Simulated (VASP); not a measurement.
```
CELL_PARAMETERS angstrom
     -1.64206     1.63416     3.98429
      1.64206    -1.63416     3.98429
      1.64206     1.63416    -3.98429
ATOMIC_POSITIONS crystal
  Si 0.66500 0.66500 0.00000
  Si 0.33500 0.33500 0.00000
  Mo 0.00000 0.00894 0.00894
```

The base run (VASP): PBE GGA, plane waves, VASP's PBE PAW potentials (set 64). Run with 400 eV cut-off, 12×12×12 Γ-centred mesh, first-order Methfessel-Paxton smearing of 0.10 eV, potentials Si Mo_sv.

One setting is varied; ΔE counts from the base run. The base run took about 70 core-seconds. Times come from single runs on busy shared machines, so they are rough: good to a factor of about 2.

The base run's pressure lies -0.39 GPa from that at 700 eV (Pulay error).

```tsv
setting	cost over the base run	electronic steps	ΔE (meV/atom)	pressure (GPa)
KPOINTS 6×6×6 Monkhorst-Pack mesh	about 1/5	13	-0.4	-9.14
KPOINTS 7×7×7 Monkhorst-Pack mesh	about 1/4	13	-1.0	-9.16
KPOINTS 9×9×9 Monkhorst-Pack mesh	about 1/2	13	-0.4	-9.14
KPOINTS 10×10×10 Monkhorst-Pack mesh	within a factor of 2	13	0.0	-9.13
base run	reference	13	0.0	-9.14
```

Left out are runs that failed, have no time on record or changed the cell.

The compound is MoSi2 in the MoSi2 type structure. The cell was not relaxed at this level, it is distorted from the ideal structure.
